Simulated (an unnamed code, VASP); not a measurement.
## PtSe2 in two plane-wave programs

Aim: how closely do two programs agree when they are given the same cell, functional and k mesh? The cell is taken from a series of runs on this material, whose earlier steps may have relaxed, scaled, displaced or heated it; both programs get it as it stands.

Program: the unnamed code. Level of theory: plane waves, with VASP 6.6.1 beside it; PBE. Results are calculated unless marked as measured.

## 1. Starting point

The cell holds 3 atoms: 1 Pt and 2 Se. Cell: a = 3.745 Å, b = 3.663 Å, c = 30.460 Å, α = 90.0°, β = 90.0°, γ = 120.7°. Vacuum lies along c.

## 2. VASP: zone-centre phonons, PBE

Second derivatives magnify differences that forces hide, and they need a tight electronic threshold.

Lines of VASP's logs that name or quote its potential files are left out.

INCAR reads:

```
SYSTEM = PtSe2
PREC = Accurate
ENCUT = 500
EDIFF = 1E-08
NELM = 120
ISMEAR = 1
SIGMA = 0.2
LREAL = .FALSE.
ALGO = Normal
GGA = PE
NBANDS = 17
LASPH = .TRUE.
LORBIT = 11
LWAVE = .FALSE.
LCHARG = .FALSE.
ISIF = 2
IBRION = 8
GGA_COMPAT = .FALSE.
NELMDL = -8
KPAR = 2
```

POSCAR reads:

```
PtSe2
1.0
    3.7447218443      0.0000000000      0.0000000000
   -1.8723609221      3.1485672303      0.0000000000
    0.0000000000      0.0000000000     30.4600000000
Pt Se
1 2
Direct
    0.3279079153      0.6558158307      0.3282994091
    0.6693793756      0.3387587514      0.3755692645
    0.6693793756      0.3387587514      0.2810295537
```

KPOINTS reads:

```
Automatic mesh
0
Gamma
15 15 1
0 0 0
```

PAW data sets: Pt and Se (PBE family, release 64).

Launch:

```sh
mpirun -np 2 vasp_std
```

Numbers of over 12 decimals in the logs are rounded to 6 here.

The program printed:

```text
[banner, memory and clock lines left out]
running    2 mpi-ranks, on    1 nodes
 distrk:  each k-point on    1 cores,    2 groups
 distr:  one band on    1 cores,    1 groups

 POSCAR found type information on POSCAR PtSe
 POSCAR found :  2 types and       3 ions
 LDA part: xc-table for (Slater+PW92), standard interpolation
 POSCAR, INCAR and KPOINTS ok, starting setup
 FFT: planning ... GRIDC
 FFT: planning ... GRID_SOFT
 FFT: planning ... GRID
 WAVECAR not read
 entering main loop
       N       E                     dE             d eps       ncg     rms          rms(c)
DAV:   1     0.170121342869E+03    0.17012E+03   -0.65840E+03  2176   0.871E+02
DAV:   2     0.622060990802E+01   -0.16390E+03   -0.15579E+03  3713   0.154E+02
DAV:   3    -0.131335406051E+02   -0.19354E+02   -0.19128E+02  2707   0.674E+01
DAV:   4    -0.134677010111E+02   -0.33416E+00   -0.33305E+00  2838   0.105E+01
DAV:   5    -0.134732758905E+02   -0.55749E-02   -0.55737E-02  3084   0.130E+00
DAV:   6    -0.134734124007E+02   -0.13651E-03   -0.13651E-03  2987   0.182E-01
DAV:   7    -0.134734170987E+02   -0.46980E-05   -0.46984E-05  3317   0.272E-02
DAV:   8    -0.134734171820E+02   -0.83385E-07   -0.83231E-07  3097   0.287E-03    0.122E+01
DAV:   9    -0.131582327618E+02    0.31518E+00   -0.47523E+00  2936   0.159E+01    0.822E+00
DAV:  10    -0.130389062091E+02    0.11933E+00   -0.19123E+00  2663   0.127E+01    0.350E+00
DAV:  11    -0.129229837265E+02    0.11592E+00   -0.36310E-01  2677   0.492E+00    0.387E-01
DAV:  12    -0.129225685284E+02    0.41520E-03   -0.24550E-02  2836   0.107E+00    0.203E-01
DAV:  13    -0.129224946352E+02    0.73893E-04   -0.98360E-04  2897   0.214E-01    0.102E-01
DAV:  14    -0.129224612528E+02    0.33382E-04   -0.92631E-05  2878   0.615E-02    0.358E-02
[...]
DAV:  23    -0.129225653568E+02   -0.15499E-05   -0.31465E-08  2194   0.605E-04    0.252E-04
DAV:  24    -0.129225659127E+02   -0.55587E-06   -0.11951E-08  2264   0.320E-04    0.171E-04
DAV:  25    -0.129225661826E+02   -0.26995E-06   -0.28336E-09  2286   0.153E-04    0.494E-05
DAV:  26    -0.129225663637E+02   -0.18105E-06   -0.59206E-10  2261   0.101E-04    0.255E-05
DAV:  27    -0.129225664798E+02   -0.11607E-06   -0.12987E-10  2232   0.730E-05    0.175E-05
DAV:  28    -0.129225665119E+02   -0.32100E-07    0.74994E-10  2263   0.444E-05    0.237E-05
DAV:  29    -0.129225665260E+02   -0.14169E-07    0.79319E-10  1804   0.225E-05    0.841E-06
DAV:  30    -0.129225665285E+02   -0.24856E-08    0.85246E-10  2220   0.192E-05
   1 F= -.12922567E+02 E0= -.12921934E+02  d E =-.189614E-02
 Linear response reoptimize wavefunctions to high precision
DAV:   1    -0.129225665300E+02   -0.14613E-08    0.86158E-10  1906   0.713E-06
DAV:   2    -0.129225665300E+02   -0.27285E-10    0.86641E-10  2234   0.162E-06
 Linear response DOF=           6
 Linear response progress:
  Degree of freedom:   1/  6
       N       E                     dE             d eps       ncg     rms          rms(c)
RMM:   1    -0.258260045323E+00   -0.25826E+00   -0.27820E-01  7004   0.326E+00
RMM:   2    -0.252656506885E+00    0.56035E-02   -0.71640E-03  5969   0.486E-01    0.183E-01
RMM:   3    -0.252735300204E+00   -0.78793E-04   -0.31425E-04  5844   0.106E-01    0.112E-01
RMM:   4    -0.253378231419E+00   -0.64293E-03   -0.46277E-04  6191   0.121E-01    0.212E-02
RMM:   5    -0.253338991831E+00    0.39240E-04   -0.25947E-05  6133   0.313E-02    0.849E-03
RMM:   6    -0.253329367297E+00    0.96245E-05   -0.47763E-06  6433   0.119E-02    0.169E-03
RMM:   7    -0.253320259205E+00    0.91081E-05   -0.62894E-07  6556   0.440E-03    0.883E-04
RMM:   8    -0.253312898433E+00    0.73608E-05   -0.16986E-07  6779   0.137E-03    0.487E-04
RMM:   9    -0.253309861090E+00    0.30373E-05   -0.76340E-08  6612   0.770E-04    0.116E-04
RMM:  10    -0.253308748413E+00    0.11127E-05    0.12217E-07  6810   0.266E-04    0.265E-05
RMM:  11    -0.253308963048E+00   -0.21463E-06   -0.62126E-08  7115   0.945E-05    0.249E-05
RMM:  12    -0.253309314140E+00   -0.35109E-06    0.77774E-09  6711   0.516E-05    0.354E-06
RMM:  13    -0.253309394367E+00   -0.80228E-07    0.17953E-08  7047   0.264E-05    0.334E-06
RMM:  14    -0.253309352353E+00    0.42015E-07    0.18162E-09  6732   0.174E-05    0.752E-07
RMM:  15    -0.253309354268E+00   -0.19151E-08    0.14469E-09  6385   0.151E-05    0.537E-07
 first order change of Fermi-energy   0.37046E-02
 force on displaced ion       1 direction 1 :  -3.330  -0.086   0.000
 Linear response progress:
  Degree of freedom:   2/  6
       N       E                     dE             d eps       ncg     rms          rms(c)
RMM:   1    -0.257264183025E+00   -0.25726E+00   -0.27553E-01  3952   0.325E+00
RMM:   2    -0.252627888748E+00    0.46363E-02   -0.69707E-03  3382   0.481E-01    0.181E-01
RMM:   3    -0.252648891285E+00   -0.21003E-04   -0.35973E-04  3311   0.112E-01    0.110E-01
RMM:   4    -0.253242648372E+00   -0.59376E-03   -0.53494E-04  3657   0.127E-01    0.230E-02
RMM:   5    -0.253214484955E+00    0.28163E-04   -0.29913E-05  3569   0.338E-02    0.110E-02
RMM:   6    -0.253198952323E+00    0.15533E-04   -0.10011E-05  3731   0.173E-02    0.427E-03
RMM:   7    -0.253197558486E+00    0.13938E-05   -0.82692E-07  3763   0.562E-03    0.978E-04
RMM:   8    -0.253184414865E+00    0.13144E-04   -0.18335E-07  3802   0.223E-03    0.522E-04
[...]
first order change of Fermi-energy   0.10532E+00
 force on displaced ion       1 direction 2 :  -0.000  -3.621   0.000
 Linear response progress:
  Degree of freedom:   3/  6
       N       E                     dE             d eps       ncg     rms          rms(c)
RMM:   1    -0.290295412791E+00   -0.29030E+00   -0.25898E-01  4058   0.319E+00
RMM:   2    -0.284611625837E+00    0.56838E-02   -0.72450E-03  3440   0.537E-01    0.240E-01
RMM:   3    -0.284851805229E+00   -0.24018E-03   -0.17774E-03  3882   0.175E-01    0.159E-01
RMM:   4    -0.284366820448E+00    0.48498E-03   -0.82127E-04  3820   0.110E-01    0.109E-01
RMM:   5    -0.284743928173E+00   -0.37711E-03   -0.18442E-04  3757   0.771E-02    0.818E-03
RMM:   6    -0.284748959745E+00   -0.50316E-05   -0.52314E-06  3809   0.136E-02    0.430E-03
RMM:   7    -0.284744419289E+00    0.45405E-05   -0.24039E-06  3750   0.707E-03    0.111E-03
RMM:   8    -0.284739729476E+00    0.46898E-05   -0.74395E-08  3793   0.215E-03    0.634E-04
RMM:   9    -0.284736858763E+00    0.28707E-05   -0.16248E-07  3875   0.994E-04    0.182E-04
RMM:  10    -0.284737526386E+00   -0.66762E-06   -0.39171E-08  3921   0.294E-04    0.137E-04
RMM:  11    -0.284738317880E+00   -0.79149E-06   -0.73332E-08  3873   0.220E-04    0.855E-05
RMM:  12    -0.284738704544E+00   -0.38666E-06   -0.33463E-07  3947   0.341E-04    0.447E-05
RMM:  13    -0.284738237252E+00    0.46729E-06    0.30362E-07  3986   0.129E-04    0.179E-05
RMM:  14    -0.284738118639E+00    0.11861E-06    0.12057E-07  4107   0.120E-04    0.126E-05
RMM:  15    -0.284738182220E+00   -0.63581E-07   -0.40535E-08  4055   0.580E-05    0.381E-06
RMM:  16    -0.284738190004E+00   -0.77838E-08   -0.42635E-08  4018   0.349E-05    0.263E-06
 first order change of Fermi-energy   0.23955E-03
 force on displaced ion       1 direction 3 :   0.000   0.002  -4.786
 Linear response progress:
  Degree of freedom:   4/  6
       N       E                     dE             d eps       ncg     rms          rms(c)
RMM:   1    -0.753522640516E-01   -0.75352E-01    0.55164E-02  9345   0.149E+00
RMM:   2    -0.744083943121E-01    0.94387E-03   -0.24021E-03  5941   0.247E-01    0.993E-02
RMM:   3    -0.743548431549E-01    0.53551E-04   -0.11485E-04  6214   0.570E-02    0.569E-02
RMM:   4    -0.743750044996E-01   -0.20161E-04   -0.37681E-05  6612   0.368E-02    0.861E-03
RMM:   5    -0.743868892374E-01   -0.11885E-04   -0.16117E-06  6918   0.824E-03    0.300E-03
RMM:   6    -0.743871627352E-01   -0.27350E-06   -0.94151E-07  6884   0.290E-03    0.141E-03
RMM:   7    -0.743867849865E-01    0.37775E-06   -0.85301E-09  6813   0.141E-03    0.433E-04
RMM:   8    -0.743865201277E-01    0.26486E-06   -0.17086E-08  6942   0.551E-04    0.142E-04
RMM:   9    -0.743865456178E-01   -0.25490E-07   -0.74469E-08  6952   0.199E-04    0.580E-05
RMM:  10    -0.743866307982E-01   -0.85180E-07   -0.19823E-08  6865   0.807E-05    0.237E-05
RMM:  11    -0.743866940255E-01   -0.63227E-07   -0.30471E-08  6912   0.529E-05    0.534E-06
RMM:  12    -0.743867004573E-01   -0.64318E-08   -0.91678E-09  7079   0.216E-05    0.258E-06
 first order change of Fermi-energy  -0.17981E-02
 force on displaced ion       2 direction 1 :  -2.381  -0.027   0.012
 Linear response progress:
  Degree of freedom:   5/  6
       N       E                     dE             d eps       ncg     rms          rms(c)
RMM:   1    -0.747112479461E-01   -0.74711E-01    0.49278E-02  5197   0.148E+00
RMM:   2    -0.736942232243E-01    0.10170E-02   -0.23253E-03  3373   0.242E-01    0.915E-02
RMM:   3    -0.736305666660E-01    0.63657E-04   -0.10564E-04  3775   0.545E-02    0.529E-02
RMM:   4    -0.736431386099E-01   -0.12572E-04   -0.65741E-05  3885   0.378E-02    0.265E-02
RMM:   5    -0.736216869030E-01    0.21452E-04   -0.23115E-05  3870   0.200E-02    0.560E-03
RMM:   6    -0.736305395516E-01   -0.88526E-05   -0.21389E-06  3860   0.579E-03    0.151E-03
RMM:   7    -0.736307721418E-01   -0.23259E-06   -0.14858E-07  3918   0.200E-03    0.704E-04
RMM:   8    -0.736304554816E-01    0.31666E-06   -0.76476E-08  3865   0.799E-04    0.340E-04
RMM:   9    -0.736297334841E-01    0.72200E-06   -0.23877E-08  3887   0.439E-04    0.759E-05
RMM:  10    -0.736297153097E-01    0.18174E-07    0.69493E-09  3960   0.118E-04    0.394E-05
RMM:  11    -0.736297373183E-01   -0.22009E-07    0.90649E-09  3910   0.960E-05    0.200E-05
RMM:  12    -0.736297512590E-01   -0.13941E-07    0.81923E-09  3902   0.628E-05    0.114E-05
RMM:  13    -0.736297590715E-01   -0.78125E-08   -0.36082E-08  3982   0.636E-05    0.649E-06
 first order change of Fermi-energy  -0.54414E-01
 force on displaced ion       2 direction 2 :  -0.000  -2.365   0.222
 Linear response progress:
  Degree of freedom:   6/  6
       N       E                     dE             d eps       ncg     rms          rms(c)
RMM:   1    -0.115163196319E+00   -0.11516E+00    0.51005E-02  4849   0.144E+00
RMM:   2    -0.114387813365E+00    0.77538E-03   -0.20769E-03  3547   0.248E-01    0.216E-01
RMM:   3    -0.114209205508E+00    0.17861E-03   -0.48501E-04  3858   0.102E-01    0.122E-01
RMM:   4    -0.114200571106E+00    0.86344E-05   -0.66165E-04  3989   0.991E-02    0.101E-01
RMM:   5    -0.113955900198E+00    0.24467E-03   -0.13920E-04  3873   0.496E-02    0.132E-02
RMM:   6    -0.113960267694E+00   -0.43675E-05   -0.83427E-06  3858   0.138E-02    0.591E-03
RMM:   7    -0.113966392638E+00   -0.61249E-05   -0.18461E-06  3801   0.778E-03    0.173E-03
RMM:   8    -0.113965084510E+00    0.13081E-05   -0.79943E-08  3852   0.144E-03    0.603E-04
RMM:   9    -0.113963791908E+00    0.12926E-05    0.67157E-09  3908   0.711E-04    0.133E-04
RMM:  10    -0.113964075517E+00   -0.28361E-06    0.23838E-09  3936   0.211E-04    0.663E-05
RMM:  11    -0.113964504855E+00   -0.42934E-06    0.14532E-09  3969   0.198E-04    0.353E-05
RMM:  12    -0.113964696364E+00   -0.19151E-06   -0.40600E-08  3987   0.130E-04    0.230E-05
RMM:  13    -0.113964941355E+00   -0.24499E-06   -0.45743E-08  4098   0.110E-04    0.138E-05
RMM:  14    -0.113965037066E+00   -0.95711E-07    0.30954E-08  4091   0.677E-05    0.677E-06
RMM:  15    -0.113965078423E+00   -0.41357E-07    0.89174E-09  4100   0.349E-05    0.487E-06
RMM:  16    -0.113965097824E+00   -0.19401E-07    0.53691E-08  4016   0.268E-05    0.306E-06
RMM:  17    -0.113965101783E+00   -0.39591E-08    0.18615E-08  3782   0.189E-05    0.117E-06
 first order change of Fermi-energy  -0.10157E+01
 force on displaced ion       2 direction 3 :   0.000   0.214  -6.485
 Linear response finished
```

OUTCAR, selected parts (step 2):

```text
ion  position               nearest neighbor table
   1  0.328  0.656  0.328-   3 2.56   2 2.56   3 2.56   2 2.56   3 2.59   2 2.59
   2  0.669  0.339  0.376-   1 2.56   1 2.56   1 2.59
   3  0.669  0.339  0.281-   1 2.56   1 2.56   1 2.59

  LATTYP: Found a base centered orthorhombic cell.
 ALAT       =     3.7447218443
 B/A-ratio  =     1.6816027258
 C/A-ratio  =     8.1341155008

 Subroutine GETGRP returns: Found  4 space group operations
 (whereof  2 operations were pure point group operations)

The static configuration has the point symmetry C_1h.
 The point group associated with its full space group is C_2v.

 Found     64 irreducible k-points:

   k-points           NKPTS =     64   k-points in BZ     NKDIM =     64   number of bands    NBANDS=     17

   dimension x,y,z NGX =    28 NGY =   28 NGZ =  224
   dimension x,y,z NGXF=    56 NGYF=   56 NGZF=  448

   ENCUT  =  500.0 eV  36.75 Ry    6.06 a.u.   6.83  6.68 55.54*2*pi/ulx,y,z

   NELECT =      22.0000    total number of electrons

 k-points in reciprocal lattice and weights: Automatic mesh
   0.00000000  0.00000000  0.00000000       0.004
   0.06666667  0.00000000  0.00000000       0.018
   0.13333333  0.00000000  0.00000000       0.018
   0.20000000  0.00000000  0.00000000       0.018
   0.26666667  0.00000000  0.00000000       0.018
   0.33333333  0.00000000  0.00000000       0.018
   0.40000000  0.00000000  0.00000000       0.018
   0.46666667  0.00000000  0.00000000       0.018
   0.00000000  0.06666667  0.00000000       0.009
[...]
0.00000000  0.46666667  0.00000000       0.009
   0.06666667  0.46666667  0.00000000       0.009

 average (electrostatic) potential at core
       1 -77.3244       2 -62.1489       3 -62.1489

  Total       -0.7788148     -0.3254986     -0.0124890     -0.0000000      0.0000000      0.0000000
  in kB       -3.4744203     -1.4521027     -0.0557155     -0.0000000      0.0000000      0.0000000
  external PRESSURE =      -1.6607462 kB  Pullay stress =       0.0000000 kB

  energy-cutoff  :      500.00
  volume of cell :      359.14
      direct lattice vectors                 reciprocal lattice vectors
     3.744721844  0.000000000  0.000000000     0.267042531  0.158802390  0.000000000
    -1.872360922  3.148567230  0.000000000     0.000000000  0.317604779  0.000000000
     0.000000000  0.000000000 30.460000000     0.000000000  0.000000000  0.032829941

 POSITION                                       TOTAL-FORCE (eV/Angst)
 -----------------------------------------------------------------------------------
     -0.00000      2.06488     10.00000         0.000000      0.000902      0.000000
      1.87236      1.06660     11.43984        -0.000000     -0.000451      0.000160
      1.87236      1.06660      8.56016        -0.000000     -0.000451     -0.000160
 -----------------------------------------------------------------------------------
    total drift:                                0.000000     -0.000024     -0.000008

 Eigenvectors and eigenvalues of the dynamical matrix
 ----------------------------------------------------

   1 f  =    5.720785 THz    35.944753 2PiTHz  190.824852 cm-1    23.659256 meV
             X         Y         Z           dx          dy          dz
     -0.000000  2.064880 10.000000     0.000000    0.014033   -0.000000
      1.872361  1.066605 11.439840    -0.000000   -0.010913   -0.706953
      1.872361  1.066605  8.560160    -0.000000   -0.010913    0.706953

   2 f  =    3.794781 THz    23.843314 2PiTHz  126.580278 cm-1    15.693947 meV
             X         Y         Z           dx          dy          dz
     -0.000000  2.064880 10.000000    -0.000000   -0.000000    0.614736
      1.872361  1.066605 11.439840     0.000000    0.277484   -0.483790
      1.872361  1.066605  8.560160    -0.000000   -0.277484   -0.483790

   3 f  =    3.181372 THz    19.989147 2PiTHz  106.119134 cm-1    13.157090 meV
             X         Y         Z           dx          dy          dz
     -0.000000  2.064880 10.000000     0.000000    0.669041   -0.000000
      1.872361  1.066605 11.439840    -0.000000   -0.525333    0.014750
      1.872361  1.066605  8.560160    -0.000000   -0.525333   -0.014750

   4 f  =    3.099410 THz    19.474169 2PiTHz  103.385199 cm-1    12.818125 meV
             X         Y         Z           dx          dy          dz
     -0.000000  2.064880 10.000000     0.000000   -0.000000    0.000000
      1.872361  1.066605 11.439840    -0.707107   -0.000000   -0.000000
      1.872361  1.066605  8.560160     0.707107    0.000000   -0.000000

   5 f  =    3.050219 THz    19.165091 2PiTHz  101.744352 cm-1    12.614686 meV
             X         Y         Z           dx          dy          dz
     -0.000000  2.064880 10.000000    -0.669585    0.000000   -0.000000
      1.872361  1.066605 11.439840     0.525193   -0.000000    0.000000
      1.872361  1.066605  8.560160     0.525193   -0.000000   -0.000000

   6 f  =    2.840962 THz    17.850290 2PiTHz   94.764286 cm-1    11.749269 meV
             X         Y         Z           dx          dy          dz
     -0.000000  2.064880 10.000000     0.000000   -0.000000   -0.262098
      1.872361  1.066605 11.439840    -0.000000    0.650387    0.206518
      1.872361  1.066605  8.560160     0.000000   -0.650387    0.206518

   7 f/i=    0.001554 THz     0.009764 2PiTHz    0.051833 cm-1     0.006426 meV
             X         Y         Z           dx          dy          dz
     -0.000000  2.064880 10.000000    -0.000000    0.743093   -0.000000
      1.872361  1.066605 11.439840    -0.000000    0.473187    0.000071
      1.872361  1.066605  8.560160    -0.000000    0.473187   -0.000071

   8 f/i=    0.002774 THz     0.017433 2PiTHz    0.092546 cm-1     0.011474 meV
             X         Y         Z           dx          dy          dz
     -0.000000  2.064880 10.000000     0.000000    0.000000    0.743911
      1.872361  1.066605 11.439840     0.000000   -0.000153    0.472544
      1.872361  1.066605  8.560160     0.000000    0.000153    0.472544

   9 f/i=    0.003000 THz     0.018850 2PiTHz    0.100070 cm-1     0.012407 meV
             X         Y         Z           dx          dy          dz
     -0.000000  2.064880 10.000000     0.742736    0.000000   -0.000000
      1.872361  1.066605 11.439840     0.473468    0.000000   -0.000000
      1.872361  1.066605  8.560160     0.473468    0.000000   -0.000000

 ELASTIC MODULI CONTR FROM IONIC RELAXATION (kBar)
 Direction    XX          YY          ZZ          XY          YZ          ZX
 --------------------------------------------------------------------------------
 XX        -164.9777    -82.7348   -156.4136     -0.0000     -0.0000     -0.0000
 YY         -82.7348   -132.2020   -144.1517     -0.0000      0.0000      0.0000
 ZZ        -156.4136   -144.1517   -195.8960     -0.0000      0.0000      0.0000
 XY          -0.0000     -0.0000     -0.0000    -57.1991     -0.0000     -0.0000
 YZ          -0.0000      0.0000     -0.0000     -0.0000    -51.0401     -0.0000
 ZX          -0.0000      0.0000      0.0000     -0.0000     -0.0000    -53.9765
 --------------------------------------------------------------------------------
```

[end of part 1 of 2]

[Lines on the potential files, build, host, timing and source positions are cut from VASP's logs without a mark.]

[Logs are printed without paths, hosts, clocks, repeated set-up lines and the standing remarks that a program may print on its own settings, such as how far it seeks lower states.]

[Hosts, paths, dates, database ids (printed as entryN), source tags and the programs' standing remarks are cut or masked in the printed files.]

[VASP runs that did not converge can be left out without a line of their own.]
